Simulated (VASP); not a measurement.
Write the native input for VASP 6.6.1 that does the following.

* Task: single point
* Functional: optB86b-vdW
* Potentials or basis: VASP PAW PBE potentials, release 64 (Sn_d, Cl)
* Cutoff: 400 eV
* k mesh: 1 × 1 × 1
* Occupations: gaussian, width 0.005 eV
* Spin: no spin polarisation
* Further INCAR settings: ALGO = Fast; EDIFF = 1e-06; NBANDS = 29; ISYM = 0

The structure of SnCl4 lies in POSCAR:

```
SnCl4
1.0
   14.2077045379      0.0000000000      0.0000000000
    0.0000000000     14.7077045379      0.0000000000
    0.0000000000      0.0000000000     15.2077045379
Sn Cl
1 4
Direct
    0.5026000000      0.5043000000      0.5008000000
    0.5365000000      0.3681000000      0.5703000000
    0.6234000000      0.6070000000      0.5257000000
    0.3631000000      0.5628000000      0.5557000000
    0.4872000000      0.4797000000      0.3510000000
```

These files were run (other wordings do the same):

INCAR

```
PREC = Accurate
ENCUT = 400
EDIFF = 1E-6
ISMEAR = 0
SIGMA = 0.005
LREAL = F
LASPH = T
NELM = 100
ALGO = Fast
ISIF = 2
LWAVE = F
LCHARG = F
GGA = MK
LUSE_VDW = T
AGGAC = 0.0
PARAM1 = 0.1234
PARAM2 = 1.0
NBANDS = 29
ISYM = 0
```

KPOINTS

```
Automatic mesh
0
Gamma
  1 1 1
```

Potentials or basis: VASP PAW PBE potentials, release 64 (Sn_d, Cl).

The run is started by

```bash
$ cat potpaw_PBE.64/Sn_d/POTCAR potpaw_PBE.64/Cl/POTCAR > POTCAR
$ mpirun -np 4 vasp_gam > vasp.out
```

It gave:

```yaml
Largest_force: 0.083 eV/Å
Gap_between_the_frontier_levels: 3.91 eV
```

Caveat: the PAW data sets were made with another functional, which shifts forces and pressure a little; spin-orbit coupling is left out, which moves the levels of the heavy elements.

Run time: 6.8 min on 4 MPI ranks on Intel(R) Xeon(R) Platinum 8488C (Sapphire Rapids) (shared host), peak memory 1.6 GiB a rank.
